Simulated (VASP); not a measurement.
## MoS2: excitons from the Bethe-Salpeter equation

Wanted: the lowest vertical excitons of MoS2 and its absorption. The cell has space group P6_3/mmc. The start is a cell from a database of measured crystal structures.

Method: LDA, no spin polarisation; plane waves and PAW (Mo_sv, S), in the first sound run; inputs show where later runs differ, in VASP 6.6.1.

The database entry behind the starting cell differs from later determinations by our own check (about 0.3 % long), so it need not match the best structure at ambient conditions.

## 1. Starting point

The structure is hexagonal, space group P6_3/mmc (No. 194). Conventional cell: a = 3.169 Å, b = 3.169 Å, c = 12.324 Å, α = 90.00°, β = 90.00°, γ = 120.00°. Mo has 6 S at 2.41 Å nearest. S has 3 Mo at 2.41 Å nearest. Farther neighbours and most contacts between anions are not listed.

## 2. Relaxation

The atoms are relaxed first inside the given cell, which is kept (ISIF = 2), since band edges depend on the positions.

Contents of INCAR:

```
SYSTEM = MoS2
PREC = Accurate
ENCUT = 400
EDIFF = 1E-06
NELM = 100
ISMEAR = 0
SIGMA = 0.05
LREAL = .FALSE.
ALGO = Normal
GGA = CA
NBANDS = 32
LASPH = .TRUE.
LWAVE = .FALSE.
LCHARG = .FALSE.
KPAR = 8
IBRION = 2
NSW = 60
ISIF = 2
EDIFFG = -0.01
```

Contents of POSCAR:

```
MoS2
1.0
    3.1690000000      0.0000000000      0.0000000000
   -1.5845000000      2.7444345046      0.0000000000
    0.0000000000      0.0000000000     12.3240000000
Mo S
2 4
Direct
    0.3333333333      0.6666666667      0.2500000000
    0.6666666667      0.3333333333      0.7500000000
    0.3333333333      0.6666666667      0.6230000000
    0.6666666667      0.3333333333      0.1230000000
    0.3333333333      0.6666666667      0.8770000000
    0.6666666667      0.3333333333      0.3770000000
```

Contents of KPOINTS:

```
Automatic mesh
0
Gamma
7 7 2
0 0 0
```

Potentials, in the order of the species: Mo_sv and S (PBE family, release 64).

Run with:

```console
> mpirun -np 8 vasp_std
```

The log of the run:

```text
[banner, memory and clock lines left out]
running    8 mpi-ranks, on    1 nodes
 distrk:  each k-point on    1 cores,    8 groups
 distr:  one band on    1 cores,    1 groups

 POSCAR found type information on POSCAR MoS
 POSCAR found :  2 types and       6 ions
|                                                                             |
|           W    W    AA    RRRRR   N    N  II  N    N   GGGG   !!!           |
|           W    W   A  A   R    R  NN   N  II  NN   N  G    G  !!!           |
|           W    W  A    A  R    R  N N  N  II  N N  N  G       !!!           |
|           W WW W  AAAAAA  RRRRR   N  N N  II  N  N N  G  GGG   !            |
|           WW  WW  A    A  R   R   N   NN  II  N   NN  G    G                |
|           W    W  A    A  R    R  N    N  II  N    N   GGGG   !!!           |
|                                                                             |
|     For optimal performance we recommend to set                             |
|       NCORE = 2 up to number-of-cores-per-socket                            |
|     NCORE specifies how many cores store one orbital (NPAR=cpu/NCORE).      |
|     This setting can greatly improve the performance of VASP for DFT.       |
|     The default, NCORE=1 might be grossly inefficient on modern             |
|     multi-core architectures or massively parallel machines. Do your        |
|     Unfortunately you need to use the default for GW and RPA                |
|     calculations (for HF NCORE is supported but not extensively tested      |
|     yet).                                                                   |
|                                                                             |

|                                                                             |
|               ----> ADVICE to this user running VASP <----                  |
|                                                                             |
|     You enforced a specific xc type in the INCAR file but a different       |
|     [... a line on the potential file left out ...]
|     I HOPE YOU KNOW WHAT YOU ARE DOING!                                     |
|                                                                             |

 LDA part: xc-table for (Slater(with rela. corr.)+CA(PZ))
 , standard interpolation
 POSCAR, INCAR and KPOINTS ok, starting setup
 FFT: planning ... GRIDC
 FFT: planning ... GRID_SOFT
 FFT: planning ... GRID
 WAVECAR not read
 entering main loop
       N       E                     dE             d eps       ncg     rms          rms(c)
DAV:   1     0.377072034129E+03    0.37707E+03   -0.26184E+04  1152   0.126E+03
DAV:   2    -0.322805585162E+02   -0.40935E+03   -0.39778E+03  1312   0.353E+02
DAV:   3    -0.517541635756E+02   -0.19474E+02   -0.19307E+02  1296   0.696E+01
DAV:   4    -0.521955501503E+02   -0.44139E+00   -0.44025E+00  1248   0.102E+01
DAV:   5    -0.522057505591E+02   -0.10200E-01   -0.10194E-01  1264   0.148E+00    0.353E+01
DAV:   6    -0.498972012789E+02    0.23085E+01   -0.20687E+01  1120   0.249E+01    0.120E+01
DAV:   7    -0.494384610315E+02    0.45874E+00   -0.95513E+00  1136   0.159E+01    0.813E+00
DAV:   8    -0.490501086912E+02    0.38835E+00   -0.14278E+00  1256   0.668E+00    0.299E+00
DAV:   9    -0.490545941407E+02   -0.44854E-02   -0.15822E-01  1360   0.191E+00    0.124E+00
DAV:  10    -0.490467668316E+02    0.78273E-02   -0.51726E-02  1224   0.133E+00    0.322E-01
DAV:  11    -0.490465480865E+02    0.21875E-03   -0.21584E-03  1320   0.255E-01    0.202E-01
DAV:  12    -0.490464386018E+02    0.10948E-03   -0.34951E-04  1264   0.930E-02    0.955E-02
DAV:  13    -0.490464183737E+02    0.20228E-04   -0.12833E-04  1368   0.580E-02    0.186E-02
DAV:  14    -0.490464197369E+02   -0.13632E-05   -0.88731E-06  1112   0.171E-02    0.248E-02
DAV:  15    -0.490464189412E+02    0.79574E-06   -0.15972E-06   936   0.844E-03
   1 F= -.49046419E+02 E0= -.49046419E+02  d E =-.490464E+02
 curvature:   0.00 expect dE= 0.000E+00 dE for cont linesearch  0.000E+00
 trial: gam= 0.00000 g(F)=  0.336E-01 g(S)=  0.000E+00 ort = 0.000E+00 (trialstep = 0.100E+01)
 search vector abs. value=  0.336E-01
 bond charge predicted
       N       E                     dE             d eps       ncg     rms          rms(c)
DAV:   1    -0.490584148432E+02   -0.11995E-01   -0.18573E+00  1024   0.506E+00    0.146E+00
DAV:   2    -0.490650818297E+02   -0.66670E-02   -0.82805E-02  1216   0.124E+00    0.642E-01
DAV:   3    -0.490648983555E+02    0.18347E-03   -0.10135E-03  1232   0.169E-01    0.407E-01
DAV:   4    -0.490648299199E+02    0.68436E-04   -0.97690E-04  1184   0.136E-01    0.615E-02
DAV:   5    -0.490648043870E+02    0.25533E-04   -0.19011E-04  1176   0.606E-02    0.469E-02
DAV:   6    -0.490648001176E+02    0.42694E-05   -0.16290E-05  1160   0.170E-02    0.240E-02
DAV:   7    -0.490647985825E+02    0.15351E-05   -0.41794E-06  1048   0.893E-03    0.100E-02
DAV:   8    -0.490647982696E+02    0.31290E-06   -0.12142E-06   704   0.573E-03
   2 F= -.49064798E+02 E0= -.49064798E+02  d E =-.183793E-01
 trial-energy change:   -0.018379  1 .order   -0.018229   -0.033580   -0.002879
 step:   1.0909(harm=  1.0938)  dis= 0.02195  next Energy=   -49.064929 (dE=-0.185E-01)
 bond charge predicted
       N       E                     dE             d eps       ncg     rms          rms(c)
DAV:   1    -0.490648776528E+02   -0.79070E-04   -0.15453E-02  1032   0.464E-01    0.125E-01
DAV:   2    -0.490649336397E+02   -0.55987E-04   -0.68604E-04  1224   0.113E-01    0.590E-02
DAV:   3    -0.490649319921E+02    0.16476E-05   -0.84592E-06  1088   0.154E-02    0.372E-02
DAV:   4    -0.490649314471E+02    0.54504E-06   -0.76738E-06  1040   0.123E-02
   3 F= -.49064931E+02 E0= -.49064931E+02  d E =-.185125E-01
 curvature:  -0.55 expect dE=-0.537E-08 dE for cont linesearch -0.537E-08
 trial: gam= 0.00000 g(F)=  0.983E-08 g(S)=  0.000E+00 ort =-0.182E-04 (trialstep = 0.102E+01)
 search vector abs. value=  0.993E-08
 reached required accuracy - stopping structural energy minimisation
```

It took 10 s on 8 MPI ranks of Intel Xeon Platinum 8488C (Sapphire Rapids), shared host; peak memory 1.6 GiB.

Lines that name or quote the potential files are left out of all logs, and their timing lines are given in words.

Parts of OUTCAR (step 2):

```text
ion  position               nearest neighbor table
   1  0.333  0.667  0.250-   4 2.41   6 2.41   4 2.41   6 2.41   4 2.41   6 2.41
   2  0.667  0.333  0.750-   3 2.41   5 2.41   3 2.41   5 2.41   3 2.41   5 2.41
   3  0.333  0.667  0.623-   2 2.41   2 2.41   2 2.41
   4  0.667  0.333  0.123-   1 2.41   1 2.41   1 2.41
   5  0.333  0.667  0.877-   2 2.41   2 2.41   2 2.41
   6  0.667  0.333  0.377-   1 2.41   1 2.41   1 2.41

  LATTYP: Found a hexagonal cell.
 ALAT       =     3.1690000000
 C/A-ratio  =     3.8889239508

 Subroutine GETGRP returns: Found 24 space group operations
 (whereof 12 operations were pure point group operations)

The static configuration has the point symmetry D_3d.
 The point group associated with its full space group is D_6h.

 Found     16 irreducible k-points:

   k-points           NKPTS =     16   k-points in BZ     NKDIM =     16   number of bands    NBANDS=     32

   dimension x,y,z NGX =    24 NGY =   24 NGZ =   80
   dimension x,y,z NGXF=    48 NGYF=   48 NGZF=  160

   ENCUT  =  400.0 eV  29.40 Ry    5.42 a.u.   5.17  5.17 20.10*2*pi/ulx,y,z

   NELECT =      52.0000    total number of electrons

 k-points in reciprocal lattice and weights: Automatic mesh
   0.00000000  0.00000000  0.00000000       0.010
   0.14285714  0.00000000  0.00000000       0.061
   0.28571429  0.00000000  0.00000000       0.061
   0.42857143 -0.00000000  0.00000000       0.061
   0.14285714  0.14285714  0.00000000       0.061
   0.28571429  0.14285714  0.00000000       0.122
   0.42857143  0.14285714  0.00000000       0.061
   0.28571429  0.28571429  0.00000000       0.061
   0.00000000  0.00000000  0.50000000       0.010
[...]
0.42857143  0.14285714  0.50000000       0.061
   0.28571429  0.28571429  0.50000000       0.061

 average (electrostatic) potential at core
       1 -74.4990       2 -74.4990       3 -84.4720       4 -84.4720       5 -84.4720
       6 -84.4720

 E-fermi :   7.6451

 k-point     1 :       0.0000    0.0000    0.0000
  band No.  band energies     occupation
    ...
     22       5.0452      2.00000
     23       5.0452      2.00000
     24       6.1248      2.00000
     25       6.1534      2.00000
     26       7.3419      2.00000
     27       9.3861      0.00000
     28       9.3861      0.00000
     29       9.4091      0.00000
     30       9.4091      0.00000
     31       9.6220      0.00000
    ...

 k-point     2 :       0.1429    0.0000    0.0000
  band No.  band energies     occupation
    ...
     22       4.6148      2.00000
     23       5.2267      2.00000
     24       6.1385      2.00000
     25       6.2473      2.00000
     26       6.7363      2.00000
     27       8.9645      0.00000
     28       9.1345      0.00000
     29       9.2807      0.00000
     30       9.3448      0.00000
     31       9.4292      0.00000
    ...

 k-point     3 :       0.2857    0.0000    0.0000
  band No.  band energies     occupation
    ...
     22       4.8946      2.00000
     23       4.9718      2.00000
     24       5.5335      2.00000
     25       5.5835      2.00000
     26       5.7705      2.00000
     27       8.5334      0.00000
     28       8.8251      0.00000
     29       9.0117      0.00000
     30       9.3871      0.00000
     31       9.5081      0.00000
    ...

  Total       -2.8380273     -2.8380273     -0.8466192     -0.0000000      0.0000000      0.0000000
  in kB      -42.4229003    -42.4229003    -12.6552833     -0.0000000      0.0000000      0.0000000
  external PRESSURE =     -32.5003613 kB  Pullay stress =       0.0000000 kB

  energy-cutoff  :      400.00
  volume of cell :      107.18
      direct lattice vectors                 reciprocal lattice vectors
     3.169000000  0.000000000  0.000000000     0.315556958  0.182186895  0.000000000
    -1.584500000  2.744434505  0.000000000     0.000000000  0.364373789  0.000000000
     0.000000000  0.000000000 12.324000000     0.000000000  0.000000000  0.081142486

 POSITION                                       TOTAL-FORCE (eV/Angst)
 -----------------------------------------------------------------------------------
     -0.00000      1.82962      3.08100        -0.000000     -0.000000      0.000000
      1.58450      0.91481      9.24300         0.000000      0.000000      0.000000
     -0.00000      1.82962      7.69981        -0.000000      0.000000     -0.000226
      1.58450      0.91481      1.53781        -0.000000      0.000000     -0.000226
     -0.00000      1.82962     10.78619        -0.000000      0.000000      0.000226
      1.58450      0.91481      4.62419         0.000000     -0.000000      0.000226
 -----------------------------------------------------------------------------------
    total drift:                               -0.000000      0.000000     -0.000000

  FREE ENERGIE OF THE ION-ELECTRON SYSTEM (eV)
  ---------------------------------------------------
  free  energy   TOTEN  =       -49.0649314471 eV

  energy  without entropy=      -49.0649314471  energy(sigma->0) =      -49.06493145

 reached required accuracy - stopping structural energy minimisation

[... 3 further parts left out ...]
```

CONTCAR:

```
MoS2
   1.00000000000000
     3.1690000000000000    0.0000000000000000    0.0000000000000000
    -1.5845000000000000    2.7444345046000000    0.0000000000000000
     0.0000000000000000    0.0000000000000000   12.3239999999999998
  Mo              S
     2     4
Direct
     0.3333333332999970    0.6666666667000030    0.2500000000000000
     0.6666666667000030    0.3333333332999970    0.7500000000000000
     0.3333333332999970    0.6666666667000030    0.6247813319161082
     0.6666666667000030    0.3333333332999970    0.1247813319161082
     0.3333333332999970    0.6666666667000030    0.8752186680838918
     0.6666666667000030    0.3333333332999970    0.3752186680838919
```

The PAW data sets were made with PBE, though LDA sets exist; this is a small mismatch. The run keeps the 24 symmetry operations of its start, so it cannot find a distortion of lower symmetry.

Step by step:

| step | energy less that of the first step (eV) | largest force (eV/Å) |
| --- | --- | --- |
| 1 | 0.0000 | 0.4172 |
| 2 | -0.0184 | 0.0358 |
| 3 | -0.0185 | 0.0002 |

The atoms that moved most (Å):

| atom | dx | dy | dz | length |
| --- | --- | --- | --- | --- |
| S3 | 0.000 | 0.000 | 0.022 | 0.022 |
| S5 | 0.000 | 0.000 | -0.022 | 0.022 |
| S6 | 0.000 | 0.000 | -0.022 | 0.022 |
| S4 | 0.000 | 0.000 | 0.022 | 0.022 |

Final coordinates:

```cif
data_structure
_symmetry_space_group_name_H-M 'P 1'
_symmetry_Int_Tables_number 1
_cell_length_a 3.1690
_cell_length_b 3.1690
_cell_length_c 12.3240
_cell_angle_alpha 90.000
_cell_angle_beta 90.000
_cell_angle_gamma 120.000
_cell_volume 107.18
loop_
_atom_site_label
_atom_site_type_symbol
_atom_site_fract_x
_atom_site_fract_y
_atom_site_fract_z
_atom_site_occupancy
Mo1 Mo 0.33333 0.66667 0.25000 1
Mo2 Mo 0.66667 0.33333 0.75000 1
S3 S 0.33333 0.66667 0.62478 1
S4 S 0.66667 0.33333 0.12478 1
S5 S 0.33333 0.66667 0.87522 1
S6 S 0.66667 0.33333 0.37522 1
```

Numbers from this step:

```
free energy (TOTEN) : -49.06 eV
Fermi energy        : 7.645 eV
pressure            : -3.250 GPa
```

At LDA, with these data sets, the largest force is down to 2.3e-4 eV/Å.

[end of part 1 of 4]

[Lines on the potential files, build, host, timing and source positions are cut from VASP's logs without a mark.]

[Logs are printed without paths, hosts, clocks, repeated set-up lines and the standing remarks that a program may print on its own settings, such as how far it seeks lower states.]

[Hosts, paths, dates, database ids (printed as entryN), source tags and the programs' standing remarks are cut or masked in the printed files.]

[Pressures printed for these runs are not shown converged in the cutoff: they can be off by several GPa and have the wrong sign.]

[In band tables of VASP the shares of atoms and orbitals are scaled to a sum of 1 inside the atoms' spheres.]
